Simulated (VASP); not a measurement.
# Hf (Hafnium): structure and properties in VASP, part 2 of 4

What structure does Hf (Hafnium) take at this level, and what are its properties? The start is a cell from a database of measured crystal structures.

VASP 6.6.1; LDA; plane waves and PAW (Hf_pv).

Still holding for the runs below: The k-mesh is coarse for a metal.

So far. Step 2 (Relaxing cell and atoms (LDA)): It ends with forces that vanish by symmetry and a pressure of -0.01 GPa. The volume lies -6.8 % from that of the database's start, which holds the thermal and zero-point expansion of its experiment. LDA is known to overbind. Step 3 (Second relaxation): It ends with forces that vanish by symmetry and a pressure of -0.01 GPa. The volume moved by under 0.01 %: the run met its threshold at the first step. The relaxed cell has a = 3.117, c = 4.958 Å (conventional setting).

### 4. Single point with fields (LDA)

The relaxed cell gets a fresh self-consistent run, on a basis set for its own volume, to fix the density and to check the remaining stress.

File INCAR:

```
SYSTEM = Hf
PREC = Accurate
ENCUT = 400
EDIFF = 1E-06
NELM = 100
ISMEAR = 1
SIGMA = 0.2
LREAL = .FALSE.
ALGO = Normal
GGA = CA
NBANDS = 16
LASPH = .TRUE.
LORBIT = 11
LWAVE = .FALSE.
LCHARG = .TRUE.
ISIF = 2
LELF = .TRUE.
LVHAR = .TRUE.
```

File POSCAR:

```
Hf
1.0
    3.1171552858      0.0000000000      0.0000000000
   -1.5585776429      2.6995356651      0.0000000000
    0.0000000000      0.0000000000      4.9580244061
Hf
2
Direct
    0.3333333333      0.6666666667      0.2500000000
    0.6666666667      0.3333333333      0.7500000000
```

File KPOINTS:

```
Automatic mesh
0
Gamma
8 8 5
0 0 0
```

Potentials, in the order of the species: Hf_pv (LDA family, release 64).

The run is started by

```sh
mpirun -np 2 vasp_std
```

The log of the run:

```text
[banner, memory and clock lines left out]
running    2 mpi-ranks, on    1 nodes
 distrk:  each k-point on    2 cores,    1 groups
 distr:  one band on    1 cores,    2 groups

 POSCAR found type information on POSCAR Hf
 POSCAR found :  1 types and       2 ions
 LDA part: xc-table for (Slater(with rela. corr.)+CA(PZ))
 , standard interpolation
 POSCAR, INCAR and KPOINTS ok, starting setup
 FFT: planning ... GRIDC
 FFT: planning ... GRID_SOFT
 FFT: planning ... GRID
 WAVECAR not read
 entering main loop
       N       E                     dE             d eps       ncg     rms          rms(c)
DAV:   1     0.416647201494E+02    0.41665E+02   -0.10068E+04   960   0.976E+02
DAV:   2    -0.207499796407E+02   -0.62415E+02   -0.61163E+02  1288   0.227E+02
DAV:   3    -0.220861088096E+02   -0.13361E+01   -0.13332E+01  1256   0.241E+01
DAV:   4    -0.220956479876E+02   -0.95392E-02   -0.95391E-02  1184   0.250E+00
DAV:   5    -0.220957584509E+02   -0.11046E-03   -0.11046E-03  1264   0.223E-01    0.687E+01
DAV:   6    -0.215796898942E+02    0.51607E+00   -0.44228E-01  1160   0.442E+00    0.403E+01
DAV:   7    -0.213958075656E+02    0.18388E+00   -0.70228E-01  1168   0.535E+00    0.186E+00
DAV:   8    -0.213875099444E+02    0.82976E-02   -0.40720E-02  1096   0.142E+00    0.309E-01
DAV:   9    -0.213875930298E+02   -0.83085E-04   -0.95805E-04  1288   0.224E-01    0.174E-01
DAV:  10    -0.213875897137E+02    0.33161E-05   -0.49096E-05  1112   0.503E-02    0.200E-01
DAV:  11    -0.213875863352E+02    0.33785E-05   -0.48486E-06  1232   0.148E-02    0.114E-02
DAV:  12    -0.213875862976E+02    0.37545E-07   -0.40905E-07   648   0.470E-03
   1 F= -.21387586E+02 E0= -.21388049E+02  d E =0.138771E-02
```

The job ended after 7.4 s (2 MPI ranks of AMD EPYC 7R43, shared host; peak memory 0.15 GiB; 13 s of CPU time).

OUTCAR, selected parts (step 4):

```text
 Found     30 irreducible k-points:

   NELECT =      20.0000    total number of electrons

 E-fermi :   5.3605

  Total       -0.0001499     -0.0001499     -0.0044096      0.0000000      0.0000000     -0.0000000
  in kB       -0.0057556     -0.0057556     -0.1693368      0.0000000      0.0000000     -0.0000000
  external PRESSURE =      -0.0602827 kB  Pullay stress =       0.0000000 kB

 POSITION                                       TOTAL-FORCE (eV/Angst)
 -----------------------------------------------------------------------------------
     -0.00000      1.79969      1.23951         0.000000      0.000000      0.000000
      1.55858      0.89985      3.71852         0.000000     -0.000000      0.000000
 -----------------------------------------------------------------------------------
    total drift:                               -0.000000      0.000000     -0.000000

  FREE ENERGIE OF THE ION-ELECTRON SYSTEM (eV)
  ---------------------------------------------------
  free  energy   TOTEN  =       -21.3875862976 eV

  energy  without entropy=      -21.3889740090  energy(sigma->0) =      -21.38804887

[... 17 parts as in an earlier step ...]
```

Numbers from this step:

```
SCF cycles : 12
```

Valence electrons inside each PAW sphere by angular momentum. Sphere charges, by row:

```
atom  s (e)  p (e)  d (e)  tot (e)
 Hf1  0.413  6.408   1.67    8.491
 Hf2  0.413  6.408   1.67    8.491
```

Valence density in the ac plane at fractional y = 0.333, with atoms of Hf within 0.2 Å of it. It is the smooth field of the valence electrons, not physical close to the nuclei.

Ten even steps from '_' (0.2 e/Å³) to '@' (3.5 e/Å³):
```
________________________________
__________________..::::....____
______________..::==++++==::..__
______________::==**##%%##++--..
____________..--**%%@@@@@@##==..
____________..==##@@@@@@@@%%++::
____________..--**@@@@@@@@##==::
____________..::++##%%@@%%**--..
______________..--++****++==::__
________________..::------..____
__________________........______
________________________________
________________________________
________________________________
________________________________
________________________________
____......______________________
__........______________________
__..........____________________
__........______________________
________________________________
________________________________
________________________________
________________________________
________________________________
```
Columns run along a (3.1 Å), rows up along c (5.0 Å). Atoms in or near the plane, at fractional coordinates: Hf at (0.67, 0.75).

Electrostatic potential energy in the ac plane at fractional y = 0.333, with atoms of Hf within 0.2 Å of it. With pseudopotentials it is smooth inside the atoms' cores, unlike the true potential.

Ten even steps from '_' (-24 eV) to '@' (1 eV):
```
@@@@@@@@@@@@%%##**++++++++**##%%
%%@@@@@@@@%%##++==--------==++##
##%%@@@@@@##**==--::....::::--++
**%%@@@@%%##==--::..______..::==
++##%%%%%%**==::..__________::--
++##%%%%##**==::..__________..--
++##%%%%%%**==::..__________::--
++##%%@@%%**==::..________..::==
**%%@@@@%%##++--::........::--==
##@@@@@@@@%%**++----::::::--==**
%%@@@@@@@@%%%%**++========++**##
@@@@@@@@@@@@%%%%####******##%%%%
@@@@@@@@@@@@@@%%%%%%%%%%%%%%%%@@
%%%%%%%%%%%%%%@@@@@@@@@@@@@@@@@@
####****####%%%%@@@@@@@@@@@@@@%%
****++++++**##%%@@@@@@@@@@@@%%##
++++======++**##%%@@@@@@@@@@%%##
++========++**##%%@@@@@@@@@@%%**
++==----====**##%%@@@@@@@@@@%%**
++========++**##%%@@@@@@@@@@%%**
**++++==++**##%%@@@@@@@@@@@@%%##
##********####%%@@@@@@@@@@@@@@%%
%%########%%%%@@@@@@@@@@@@@@@@%%
@@%%%%%%%%%%@@@@@@@@@@@@@@@@@@@@
@@@@@@@@@@@@@@%%%%########%%%%%%
```
Columns run along a (3.1 Å; values clipped at the 3rd and 97th percentile), rows up along c (5.0 Å). Atoms in or near the plane, at fractional coordinates: Hf at (0.67, 0.75).

ELF in the ac plane at fractional y = 0.333, with atoms of Hf within 0.2 Å of it. It is the smooth field of the valence electrons, not physical close to the nuclei.

Values, 22 rows by 16 columns, each cell a mean:
```
0.27 0.38 0.45 0.46 0.41 0.31 0.21 0.17 0.20 0.27 0.33 0.33 0.29 0.22 0.18 0.19
0.19 0.32 0.43 0.45 0.36 0.23 0.17 0.21 0.33 0.43 0.49 0.49 0.46 0.37 0.25 0.17
0.17 0.24 0.37 0.39 0.28 0.18 0.21 0.34 0.45 0.45 0.42 0.41 0.45 0.46 0.39 0.25
0.21 0.19 0.30 0.33 0.23 0.19 0.31 0.45 0.44 0.28 0.15 0.14 0.23 0.40 0.47 0.36
0.25 0.18 0.26 0.29 0.20 0.21 0.37 0.49 0.37 0.12 0.02 0.01 0.06 0.29 0.48 0.43
0.25 0.18 0.26 0.28 0.20 0.21 0.38 0.50 0.36 0.10 0.00 0.00 0.04 0.28 0.48 0.43
0.21 0.19 0.29 0.32 0.22 0.19 0.32 0.46 0.43 0.24 0.10 0.09 0.19 0.38 0.48 0.37
0.17 0.23 0.36 0.39 0.28 0.18 0.22 0.36 0.46 0.46 0.41 0.40 0.44 0.47 0.40 0.26
0.19 0.31 0.43 0.45 0.36 0.22 0.17 0.22 0.34 0.45 0.50 0.51 0.47 0.38 0.26 0.17
0.26 0.37 0.45 0.46 0.40 0.30 0.21 0.18 0.22 0.29 0.35 0.36 0.31 0.24 0.18 0.19
0.31 0.35 0.37 0.38 0.36 0.32 0.28 0.26 0.25 0.27 0.29 0.29 0.28 0.26 0.26 0.28
0.27 0.25 0.24 0.24 0.25 0.26 0.30 0.34 0.39 0.43 0.45 0.46 0.44 0.41 0.37 0.31
0.20 0.17 0.17 0.18 0.18 0.19 0.24 0.34 0.47 0.57 0.62 0.63 0.60 0.51 0.39 0.27
0.17 0.19 0.21 0.22 0.20 0.18 0.20 0.30 0.46 0.61 0.69 0.70 0.65 0.52 0.34 0.21
0.20 0.26 0.31 0.32 0.28 0.23 0.21 0.26 0.42 0.59 0.70 0.71 0.65 0.48 0.29 0.20
0.25 0.33 0.38 0.39 0.35 0.28 0.23 0.25 0.39 0.58 0.69 0.71 0.64 0.46 0.27 0.20
0.25 0.33 0.38 0.39 0.35 0.28 0.23 0.25 0.39 0.58 0.69 0.71 0.64 0.46 0.27 0.21
0.21 0.27 0.32 0.33 0.29 0.24 0.21 0.26 0.41 0.59 0.70 0.71 0.65 0.48 0.28 0.20
0.18 0.20 0.22 0.23 0.21 0.19 0.20 0.29 0.45 0.61 0.69 0.70 0.65 0.52 0.33 0.21
0.19 0.17 0.17 0.18 0.18 0.19 0.24 0.34 0.47 0.58 0.64 0.65 0.61 0.52 0.38 0.26
0.26 0.23 0.22 0.22 0.23 0.25 0.29 0.35 0.41 0.46 0.49 0.49 0.47 0.44 0.38 0.31
0.32 0.34 0.36 0.36 0.35 0.32 0.30 0.27 0.26 0.27 0.28 0.29 0.28 0.27 0.27 0.29
```
Columns run along a (3.1 Å), rows up along c (5.0 Å). Atoms in or near the plane, at fractional coordinates: Hf at (0.67, 0.75).

In this run the pressure is -0.01 GPa, small enough to go on.

### 5. Bands along the symmetry lines (LDA)

The mesh alone shows little of the dispersion and can miss band extrema, so KPOINTS_OPT adds a path through the symmetry points after the self-consistent cycle.

File INCAR:

```
SYSTEM = Hf
PREC = Accurate
ENCUT = 400
EDIFF = 1E-06
NELM = 100
ISMEAR = 1
SIGMA = 0.2
LREAL = .FALSE.
ALGO = Normal
GGA = CA
NBANDS = 22
LASPH = .TRUE.
LORBIT = 11
LWAVE = .FALSE.
LCHARG = .FALSE.
KPAR = 2
```

POSCAR is that of step 4.

KPOINTS is that of step 4.

File KPOINTS_OPT:

```
Line mode
16
Line-mode
Reciprocal
  0.00000000   0.00000000   0.00000000 GAMMA
  0.50000000   0.00000000   0.00000000 M

  0.50000000   0.00000000   0.00000000 M
  0.33333333   0.33333333   0.00000000 K

  0.33333333   0.33333333   0.00000000 K
  0.00000000   0.00000000   0.00000000 GAMMA

  0.00000000   0.00000000   0.00000000 GAMMA
  0.00000000   0.00000000   0.50000000 A

  0.00000000   0.00000000   0.50000000 A
  0.50000000   0.00000000   0.50000000 L

  0.50000000   0.00000000   0.50000000 L
  0.33333333   0.33333333   0.50000000 H

  0.33333333   0.33333333   0.50000000 H
  0.00000000   0.00000000   0.50000000 A

  0.50000000   0.00000000   0.50000000 L
  0.50000000   0.00000000   0.00000000 M

  0.33333333   0.33333333   0.00000000 K
  0.33333333   0.33333333   0.50000000 H
```

The run is started by

```sh
mpirun -np 2 vasp_std
```

The log of the run:

```text
[... set-up lines as in an earlier step ...]
 entering main loop
       N       E                     dE             d eps       ncg     rms          rms(c)
DAV:   1     0.543817744528E+02    0.54382E+02   -0.92196E+03  1336   0.713E+02
DAV:   2    -0.200876618430E+02   -0.74469E+02   -0.71623E+02  1614   0.203E+02
DAV:   3    -0.220848042034E+02   -0.19971E+01   -0.19867E+01  1666   0.235E+01
DAV:   4    -0.220956769948E+02   -0.10873E-01   -0.10869E-01  1546   0.206E+00
DAV:   5    -0.220957595764E+02   -0.82582E-04   -0.82564E-04  1680   0.161E-01    0.687E+01
DAV:   6    -0.215787451168E+02    0.51701E+00   -0.34860E-01  1608   0.321E+00    0.405E+01
DAV:   7    -0.213957414423E+02    0.18300E+00   -0.61869E-01  1620   0.402E+00    0.187E+00
DAV:   8    -0.213875083656E+02    0.82331E-02   -0.43556E-02  1466   0.112E+00    0.341E-01
DAV:   9    -0.213875947665E+02   -0.86401E-04   -0.12041E-03  1674   0.197E-01    0.123E-01
DAV:  10    -0.213875874986E+02    0.72679E-05   -0.42475E-05  1480   0.366E-02    0.779E-02
DAV:  11    -0.213875862843E+02    0.12144E-05   -0.25889E-06  1548   0.951E-03    0.909E-03
DAV:  12    -0.213875862919E+02   -0.76695E-08   -0.11419E-07   966   0.210E-03
   1 F= -.21387586E+02 E0= -.21388049E+02  d E =0.138754E-02
 Start KPOINTS_OPT (optional k-point list driver)
k-point batch [1-30\144]
       N       E                     dE             ncg
DAV:   1    -0.592692892246E+04   -0.21302E+05     1328
DAV:   2    -0.819734857384E+04   -0.22704E+04     1582
DAV:   3    -0.826138679894E+04   -0.64038E+02     1648
DAV:   4    -0.826180224463E+04   -0.41545E+00     1628
DAV:   5    -0.826180552461E+04   -0.32800E-02     1626
DAV:   6    -0.826180555995E+04   -0.35340E-04     1582
DAV:   7    -0.826180556039E+04   -0.44290E-06     1352
[...]
k-point batch [121-144\144]
       N       E                     dE             ncg
DAV:   1    -0.483845204929E+03   -0.22596E+05     1064
DAV:   2    -0.227349847510E+04   -0.17897E+04     1300
DAV:   3    -0.232622404099E+04   -0.52726E+02     1300
DAV:   4    -0.232656455455E+04   -0.34051E+00     1316
DAV:   5    -0.232656732454E+04   -0.27700E-02     1290
DAV:   6    -0.232656736089E+04   -0.36349E-04     1330
DAV:   7    -0.232656736146E+04   -0.56457E-06     1082
```

Run time: 25 s. Hardware: 2 MPI ranks; peak memory 0.23 GiB; 47 s of CPU time.

From OUTCAR (step 5):

```text
   k-points           NKPTS =     30   k-points in BZ     NKDIM =     30   number of bands    NBANDS=     22

   NELECT =      20.0000    total number of electrons

 E-fermi :   5.3605

 k-point     5 :       0.5000   -0.0000    0.0000
  band No.  band energies     occupation
    ...
      6     -24.6171      2.00000
      7       1.8533      2.00000
      8       2.2715      2.00000
      9       2.8245      2.00000
     10       4.7456      2.00012
     11       6.0236     -0.00003
     12       6.2205     -0.00000
     13       7.0492     -0.00000
     14      11.6098      0.00000
     15      12.1627      0.00000
    ...

  Total       -0.0003300     -0.0003300     -0.0047288     -0.0000000     -0.0000000      0.0000000
  in kB       -0.0126712     -0.0126712     -0.1815942     -0.0000000     -0.0000000      0.0000000
  external PRESSURE =      -0.0689788 kB  Pullay stress =       0.0000000 kB

 POSITION                                       TOTAL-FORCE (eV/Angst)
 -----------------------------------------------------------------------------------
     -0.00000      1.79969      1.23951        -0.000000      0.000000      0.000000
      1.55858      0.89985      3.71852         0.000000     -0.000000      0.000000
 -----------------------------------------------------------------------------------
    total drift:                               -0.000000      0.000000     -0.000000

  FREE ENERGIE OF THE ION-ELECTRON SYSTEM (eV)
  ---------------------------------------------------
  free  energy   TOTEN  =       -21.3875862919 eV

  energy  without entropy=      -21.3889738308  energy(sigma->0) =      -21.38804880

[... 14 parts as in an earlier step ...]

[... 2 further parts left out ...]
```

Spin-orbit coupling is off here; with elements this heavy it splits and shifts levels by tenths of an eV or more.

Numbers from this step:

```yaml
bands: 22
pressure: -0.006898 GPa
```

The electronic bands at the labelled points (eV, zero at the Fermi level; # counts the bands kept):

```
          point     #1     #2     #3     #4     #5     #6    #7    #8
              Γ  -7.61  -4.00   0.96   1.07   1.07   1.31  1.95  1.95
0.47 of the way  -5.98  -2.67  -0.97  -0.62   0.74   1.55  1.56  2.72
              M  -3.51  -3.09  -2.54  -0.61   0.66   0.86  1.69  6.25
0.47 of the way  -2.95  -2.49  -2.49  -0.96   0.37   0.70  1.80  5.50
              K  -2.48  -1.83  -1.83  -1.47   0.28   0.28  2.07  5.43
0.47 of the way  -4.93  -1.88  -1.58  -1.33   0.57   0.58  1.66  3.18
              Γ  -7.61  -4.00   0.96   1.07   1.07   1.31  1.95  1.95
0.47 of the way  -7.08  -4.23   0.26   0.87   0.87   0.88  1.57  1.57
              A  -5.52  -5.52   0.02   0.02   0.96   0.96  0.96  0.96
0.47 of the way  -4.26  -4.26  -0.84  -0.84   0.48   0.48  2.05  2.05
              L  -3.70  -3.70  -1.22  -1.22   1.48   1.48  2.69  2.69
0.53 of the way  -3.02  -3.02  -0.90  -0.90   0.05   0.05  2.70  2.70
              H  -1.99  -1.99  -1.59  -1.59  -0.13  -0.13  2.49  2.49
0.47 of the way  -3.62  -3.62  -0.92  -0.92   0.07   0.07  2.24  2.24
              A  -5.52  -5.52   0.02   0.02   0.96   0.96  0.96  0.96
      jump to L  -3.70  -3.70  -1.22  -1.22   1.48   1.48  2.69  2.69
0.47 of the way  -3.93  -3.11  -1.48  -1.42   1.18   1.26  1.72  4.77
              M  -3.51  -3.09  -2.54  -0.61   0.66   0.86  1.69  6.25
      jump to K  -2.48  -1.83  -1.83  -1.47   0.28   0.28  2.07  5.43
0.47 of the way  -2.20  -1.89  -1.89  -1.45   0.06   0.06  2.03  4.36
              H  -1.99  -1.99  -1.59  -1.59  -0.13  -0.13  2.49  2.49
```

There is no gap at this level.

[end of part 2 of 4]

[Lines on the potential files, build, host, timing and source positions are cut from VASP's logs without a mark.]

[Logs are printed without paths, hosts, clocks, repeated set-up lines and the standing remarks that a program may print on its own settings, such as how far it seeks lower states.]

[Hosts, paths, dates, database ids (printed as entryN), source tags and the programs' standing remarks are cut or masked in the printed files.]

[A measured line is paired with the nearest computed mode of its activity, which favours agreement.]

[In band tables of VASP the shares of atoms and orbitals are scaled to a sum of 1 inside the atoms' spheres.]
